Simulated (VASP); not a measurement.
# SnI2 (Fm-3m) in VASP: further runs

The runs below take SnI2 through single point, with PBE, PBEsol, r2SCAN.

Everything below comes from runs of VASP 6.6.1. Logs are shortened: lines on timing, memory, paths and dates and some standing lists are left out, and cuts for length are marked.

## Step 1: The cell of the first run

The structure is cubic, space group Fm-3m (No. 225). Conventional cell: a = 7.829 Å, b = 7.829 Å, c = 7.829 Å, α = 90.00°, β = 90.00°, γ = 90.00°. Within 4.5 Å of Sn (site symmetry m-3m) lie 8 I at 3.39 Å. I (site symmetry -43m) has 4 Sn at 3.39 Å and 6 I at 3.91 Å within 4.5 Å.

## Step 2: Single point, PBE

Contents of INCAR:

```
SYSTEM = SnI2
  ALGO = Normal
  EDIFF = 1E-6
  ENCUT = 500
  GGA = PE
  GGA_COMPAT = .False.
  ISIF = 2
  ISMEAR = 0
  LASPH = .True.
  LCHARG = .False.
  LREAL = .False.
  LWAVE = .False.
  NBANDS = 21
  NELM = 120
  PREC = Accurate
  SIGMA = 0.01
```

Contents of KPOINTS:

```
k-points
0
Gamma
  4 4 4
  0 0 0
```

Contents of POSCAR:

```
SnI2
1.0
    0.0000000000      3.9144023984      3.9144023984
    3.9144023984      0.0000000000      3.9144023984
    3.9144023984      3.9144023984      0.0000000000
Sn I
1 2
Direct
    0.0000000000      0.0000000000      0.0000000000
    0.2500000000      0.2500000000      0.2500000000
    0.7500000000      0.7500000000      0.7500000000
```

Potentials or basis: VASP PAW PBE potentials, release 64 (Sn_d, I).

Launch:

```console
$ cat potpaw_PBE.64/Sn_d/POTCAR potpaw_PBE.64/I/POTCAR > POTCAR
$ mpirun -np 1 vasp_std > vasp.out
```

OUTCAR:

```text
SYSTEM = SnI2
   EDIFF = 1E-6
   ENCUT = 500
   GGA = PE
   ISIF = 2
   ISMEAR = 0
   LASPH = .True.
   LREAL = .False.
   NELM = 120
   PREC = Accurate

 ion  position               nearest neighbor table
   1  0.000  0.000  0.000-   3 3.39   3 3.39   3 3.39   2 3.39   3 3.39   2 3.39   2 3.39   2 3.39

   2  0.250  0.250  0.250-   1 3.39   1 3.39   1 3.39   1 3.39
   3  0.750  0.750  0.750-   1 3.39   1 3.39   1 3.39   1 3.39

  LATTYP: Found a face centered cubic cell.
 ALAT       =     7.8288047968

  Lattice vectors:

 A1 = (   0.0000000000,   3.9144023984,   3.9144023984)
 A2 = (   3.9144023984,   0.0000000000,   3.9144023984)
 A3 = (   3.9144023984,   3.9144023984,   0.0000000000)

Analysis of symmetry for initial positions (statically):
=====================================================================
 Subroutine PRICEL returns:
 Original cell was already a primitive cell.

 Routine SETGRP: Setting up the symmetry group for a
 face centered cubic supercell.

 Subroutine GETGRP returns: Found 48 space group operations
 (whereof 48 operations were pure point group operations)
 out of a pool of 48 trial point group operations.

The static configuration has the point symmetry O_h .

Analysis of symmetry for dynamics (positions and initial velocities):
=====================================================================
 Subroutine PRICEL returns:
 Original cell was already a primitive cell.

 Routine SETGRP: Setting up the symmetry group for a
 face centered cubic supercell.

 Subroutine GETGRP returns: Found 48 space group operations
 (whereof 48 operations were pure point group operations)
 out of a pool of 48 trial point group operations.

The dynamic configuration has the point symmetry O_h .

 Subroutine INISYM returns: Found 48 space group operations
 (whereof 48 operations are pure point group operations),
 and found     1 'primitive' translations

----------------------------------------------------------------------------------------

                                     Primitive cell

  volume of cell :     119.9572

  direct lattice vectors                    reciprocal lattice vectors
     0.000000000  3.914402398  3.914402398    -0.127733419  0.127733419  0.127733419
     3.914402398  0.000000000  3.914402398     0.127733419 -0.127733419  0.127733419
     3.914402398  3.914402398  0.000000000     0.127733419  0.127733419 -0.127733419

  length of vectors
     5.535800960  5.535800960  5.535800960     0.221240771  0.221240771  0.221240771

  position of ions in fractional coordinates (direct lattice)
     0.000000000  0.000000000  0.000000000
     0.250000000  0.250000000  0.250000000
     0.750000000  0.750000000  0.750000000

  ion indices of the primitive-cell ions
   primitive index   ion index
                 1           1
                 2           2
                 3           3

----------------------------------------------------------------------------------------

 KPOINTS: k-points

Automatic generation of k-mesh.
 Grid dimensions read from file:
 generate k-points for:    4    4    4

 Generating k-lattice:

  Cartesian coordinates                     Fractional coordinates (reciprocal lattice)
    -0.031933355  0.031933355  0.031933355     0.250000000  0.000000000  0.000000000
     0.031933355 -0.031933355  0.031933355     0.000000000  0.250000000  0.000000000
     0.031933355  0.031933355 -0.031933355     0.000000000  0.000000000  0.250000000

  Length of vectors
     0.055310193  0.055310193  0.055310193

  Shift w.r.t. Gamma in fractional coordinates (k-lattice)
     0.000000000  0.000000000  0.000000000

 Subroutine IBZKPT returns following result:
 ===========================================

 Found      8 irreducible k-points:

 Following reciprocal coordinates:
            Coordinates               Weight
  0.000000  0.000000  0.000000      1.000000
  0.250000  0.000000  0.000000      8.000000
  0.500000  0.000000  0.000000      4.000000
  0.250000  0.250000  0.000000      6.000000
  0.500000  0.250000  0.000000     24.000000
 -0.250000  0.250000  0.000000     12.000000
  0.500000  0.500000  0.000000      3.000000
 -0.250000  0.500000  0.250000      6.000000
   k-points           NKPTS =      8   k-points in BZ     NKDIM =      8   number of bands    NBANDS=     21
   number of dos      NEDOS =    301   number of ions     NIONS =      3
   total plane-waves  NPLWV =  64000
   dimension x,y,z NGX =    40 NGY =   40 NGZ =   40
   dimension x,y,z NGXF=    80 NGYF=   80 NGZF=   80
   ions per type =               1   2
   NGX,Y,Z   is equivalent  to a cutoff of  12.01, 12.01, 12.01 a.u.
   NGXF,Y,Z  is equivalent  to a cutoff of  24.02, 24.02, 24.02 a.u.
 SYSTEM =  SnI2
   PREC   = accura    normal or accurate (medium, high low for compatibility)
   ISTART =      0    job   : 0-new  1-cont  2-samecut
   ICHARG =      2    charge: 1-file 2-atom 10-const
   ISPIN  =      1    spin polarized calculation?
   LNONCOLLINEAR =      F non collinear calculations
   LSORBIT =      F    spin-orbit coupling
   LASPH  =      T    aspherical Exc in radial PAW
   ENCUT  =  500.0 eV  36.75 Ry    6.06 a.u.  10.09 10.09 10.09*2*pi/ulx,y,z
   NELM   =    120;   NELMIN=  2; NELMDL= -5     # of ELM steps
   EDIFF  = 0.1E-05   stopping-criterion for ELM
   LREAL  =      F    real-space projection
   EDIFFG = 0.1E-04   stopping-criterion for IOM
   NSW    =      0    number of steps for IOM
   IBRION =     -1    ionic relax: 0-MD 1-quasi-New 2-CG
   NFREE  =      0    steps in history (QN), initial steepest desc. (CG)
   ISIF   =      2    stress and relaxation
   ISYM   =      2    0-nonsym 1-usesym 2-fastsym
   POTIM  = 0.5000    time-step for ionic-motion
   TEBEG  =    0.0;   TEEND  =   0.0 temperature during run
   PSTRESS=    0.0 pullay stress
   NELECT =      28.0000    total number of electrons
   NUPDOWN=      -1.0000    fix difference up-down
   EMIN   =  10.00;   EMAX   =-10.00  energy-range for DOS
   EFERMI =   0.00;   METHOD = LEGACY
   ISMEAR =     0;   SIGMA  =   0.01  broadening in eV -4-tet -1-fermi 0-gaus
   EFERMI_NEDOS =   21; number of points for ismear=-14 and -15
   IALGO  =     38    algorithm
   IMIX   =      4    mixing-type and parameters
     AMIX     =   0.40;   BMIX     =  1.00
     AMIX_MAG =   1.60;   BMIX_MAG =  1.00
  volume/ion in A,a.u.               =      39.99       269.84
  Fermi-wavevector in a.u.,A,eV,Ry     =   1.007980  1.904807 13.823849  1.016024
  Thomas-Fermi vector in A             =   2.140819
   LORBIT       =      0    0 simple, 1 ext, 2 COOP (PROOUT), +10 PAW based schemes
   GGA     = PE    functional components
   LHFCALC =     F    Hartree Fock is set to
   AEXX    =    0.0000 exact exchange contribution
   IVDW    =     0    specifies the selected vdW correction
   LEPSILON=     F    determine dielectric tensor
   LRPA    =     F    only Hartree local field effects (RPA)
 non-spin polarized calculation
 Gauss-broadening in eV      SIGMA  =   0.01
  energy-cutoff  :      500.00
  volume of cell :      119.96
 maximum number of plane-waves:      3071
   NGX = 21   NGY = 21   NGZ = 21

 number of electron      28.0000009 magnetization

 Free energy of the ion-electron system (eV)
  ---------------------------------------------------
  ext. energy  EPLUGINS =         0.00000000
  ---------------------------------------------------
  free energy    TOTEN  =        -8.02959293 eV

  energy without entropy =       -8.02959293  energy(sigma->0) =       -8.02959293

 E-fermi :   3.3701     XC(G=0):  -8.2401

 val. band max:        3.3084695194   @ k =   0.5000   0.5000   0.0000
 cond. band min:       4.7504376011   @ k =   0.2500   0.2500   0.0000
 fundamental gap:      1.4419680817
 Fermi energy:         3.3701146494

 k-point     1 :       0.0000    0.0000    0.0000
  band No.  band energies     occupation
      1     -18.0422      2.00000
      2     -18.0422      2.00000
      3     -18.0396      2.00000
      4     -18.0396      2.00000
      5     -18.0396      2.00000
      6      -9.1129      2.00000
[... 13 lines left out ...]
     20       9.2682      0.00000
     21      13.3773      0.00000

 k-point     2 :       0.2500    0.0000    0.0000
  band No.  band energies     occupation
      1     -18.0422      2.00000
      2     -18.0422      2.00000
      3     -18.0400      2.00000
      4     -18.0394      2.00000
      5     -18.0394      2.00000
      6      -8.9097      2.00000
[... 13 lines left out ...]
     20      10.1874      0.00000
     21      11.7369      0.00000

 k-point     3 :       0.5000    0.0000    0.0000
  band No.  band energies     occupation
      1     -18.0422      2.00000
      2     -18.0422      2.00000
      3     -18.0405      2.00000
      4     -18.0390      2.00000
      5     -18.0390      2.00000
      6      -8.4433      2.00000
[... 13 lines left out ...]
     20      10.2329      0.00000
     21      12.2113      0.00000

 k-point     4 :       0.2500    0.2500    0.0000
  band No.  band energies     occupation
      1     -18.0423      2.00000
      2     -18.0421      2.00000
      3     -18.0405      2.00000
      4     -18.0391      2.00000
      5     -18.0391      2.00000
      6      -8.8636      2.00000
[... 13 lines left out ...]
     20      10.6443      0.00000
     21      11.8668      0.00000

 k-point     5 :       0.5000    0.2500    0.0000
  band No.  band energies     occupation
      1     -18.0423      2.00000
      2     -18.0420      2.00000
      3     -18.0406      2.00000
      4     -18.0392      2.00000
      5     -18.0388      2.00000
      6      -8.5439      2.00000
[... 13 lines left out ...]
     20      11.2349      0.00000
     21      11.2979      0.00000

 k-point     6 :      -0.2500    0.2500    0.0000
  band No.  band energies     occupation
      1     -18.0422      2.00000
      2     -18.0422      2.00000
      3     -18.0400      2.00000
      4     -18.0395      2.00000
      5     -18.0391      2.00000
      6      -8.6349      2.00000
[... 13 lines left out ...]
     20      10.9822      0.00000
     21      12.3350      0.00000

 k-point     7 :       0.5000    0.5000    0.0000
  band No.  band energies     occupation
      1     -18.0424      2.00000
      2     -18.0419      2.00000
      3     -18.0414      2.00000
      4     -18.0386      2.00000
      5     -18.0386      2.00000
      6      -8.5656      2.00000
[... 13 lines left out ...]
     20      10.5390      0.00000
     21      12.3616      0.00000

 k-point     8 :      -0.2500    0.5000    0.2500
  band No.  band energies     occupation
      1     -18.0423      2.00000
      2     -18.0420      2.00000
      3     -18.0400      2.00000
      4     -18.0400      2.00000
      5     -18.0386      2.00000
      6      -8.3683      2.00000
[... 13 lines left out ...]
     20      10.8113      0.00000
     21      11.1301      0.00000

------------------------ aborting loop because EDIFF is reached ----------------------------------------

  FORCE on cell =-STRESS in cart. coord.  units (eV):
  Direction    XX          YY          ZZ          XY          YZ          ZX
  --------------------------------------------------------------------------------------
  -------------------------------------------------------------------------------------
  Total        0.2364243      0.2364243      0.2364243     -0.0000000      0.0000000      0.0000000
  in kB        3.1577396      3.1577396      3.1577396     -0.0000000      0.0000000      0.0000000
  external PRESSURE =       3.1577396 kB  Pullay stress =       0.0000000 kB

 VOLUME and BASIS-vectors are now :
 -----------------------------------------------------------------------------
  energy-cutoff  :      500.00
  volume of cell :      119.96
      direct lattice vectors                 reciprocal lattice vectors
     0.000000000  3.914402398  3.914402398    -0.127733419  0.127733419  0.127733419
     3.914402398  0.000000000  3.914402398     0.127733419 -0.127733419  0.127733419
     3.914402398  3.914402398  0.000000000     0.127733419  0.127733419 -0.127733419

 POSITION                                       TOTAL-FORCE (eV/Angst)
 -----------------------------------------------------------------------------------
      0.00000      0.00000      0.00000        -0.000000     -0.000000     -0.000000
      1.95720      1.95720      1.95720         0.000000     -0.000000     -0.000000
      5.87160      5.87160      5.87160         0.000000      0.000000      0.000000
 -----------------------------------------------------------------------------------
    total drift:                               -0.000000      0.000000      0.000000

  FREE ENERGIE OF THE ION-ELECTRON SYSTEM (eV)
  ---------------------------------------------------
  free  energy   TOTEN  =        -8.0295929322 eV

  energy  without entropy=       -8.0295929322  energy(sigma->0) =       -8.02959293
```

Run time: 46 s. Hardware: 1 thread of Intel Xeon 8259CL, shared host; peak memory 0.24 GiB.

Results:

- Free energy: -8.0296 eV
- Pressure: 0.3 GPa
- Band gap on the k mesh: 1.44 eV (least direct gap 1.72 eV)

Levels at points of the mesh, in eV from the valence-band top:
| k point | band 12 | band 13 | band 14 | band 15 | band 16 | band 17 |
| --- | --- | --- | --- | --- | --- | --- |
| (0.00, 0.00, 0.00) | -1.31 | -1.31 | -1.31 | 1.76 | 1.76 | 1.76 |
| (0.50, 0.00, 0.00) | -1.75 | -1.75 | -0.27 | 2.90 | 2.90 | 3.52 |
| (0.50, 0.50, 0.00) | -0.35 | -0.35 | 0.00 | 1.72 | 3.65 | 3.65 |

Caveat: the structure was generated, so it needn't be the stable form of SnI2; spin-orbit coupling is left out, which moves the levels of the heavy elements.

(Continued in part 2 of 3.)
